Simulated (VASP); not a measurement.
```yaml
crystal:
  lattice:
    - [4.41660, 2.20830, 2.20830]
    - [2.20830, 4.41660, 2.20830]
    - [2.20830, 2.20830, 4.41660]
  atoms:
    - { symbol: Fe, position: [0.00000, 0.00000, 0.00000], spin: 4.0 }
    - { symbol: Fe, position: [0.50000, 0.50000, 0.50000], spin: -4.0 }
    - { symbol: O, position: [0.25000, 0.25000, 0.25000] }
    - { symbol: O, position: [0.75000, 0.75000, 0.75000] }
```

The base run (VASP): PBE GGA, plane waves, VASP's PBE PAW potentials (set 64). Run with 520 eV cut-off, 8×8×8 Γ-centred mesh, Gaussian smearing of 0.050 eV, potentials Fe O.

One setting is varied; ΔE counts from the base run. The base run took about 3 core-minutes. The timings are rough (shared machines, no repeats); factors under 2 mean little.

Pressures at a finite cut-off, here 520 eV, hold a Pulay part, which wasn't tested here.

```
setting                            cost over the base run  electronic steps  bands  ΔE (meV/atom)  pressure (GPa)
---------------------------------  ----------------------  ----------------  -----  -------------  --------------
ISPIN = 1, the spin start removed                       ?                16     18          797.2          -32.12
NUPDOWN = 0                          within a factor of 2                17     18            0.0          -12.26
NUPDOWN = 1                          within a factor of 2                16     18           27.3          -12.15
base run                                        reference                17     18            0.0          -12.26
MAGMOM = 4.0 4.0 0.0 0.0             within a factor of 2                16     22          -18.5          -11.62
MAGMOM = 0.8 -0.8 0.0 0.0            within a factor of 2                19     18            0.0          -12.24
NUPDOWN = 2                          within a factor of 2                16     18          105.4          -10.36
MAGMOM = 0 0 0 0                     within a factor of 2                24     18          797.2          -32.10
MAGMOM = 6.0 -2.0 0.0 0.0            within a factor of 2                22     20            0.0          -12.29
```

Fill in the missing entry.

- ISPIN = 1, the spin start removed, cost over the base run: about 1/2

Left out are runs that failed, have no time on record or changed the cell.

The compound is FeO in the rock salt, AFM-II order structure. The cell was not relaxed at this level. The start with parallel Fe moments ends 18.5 meV/atom below the antiferromagnetic base run, so the base run is not the lowest state found here. Real FeO is antiferromagnetic at low temperature; these runs use plain PBE without a Hubbard U, in a cell held cubic.
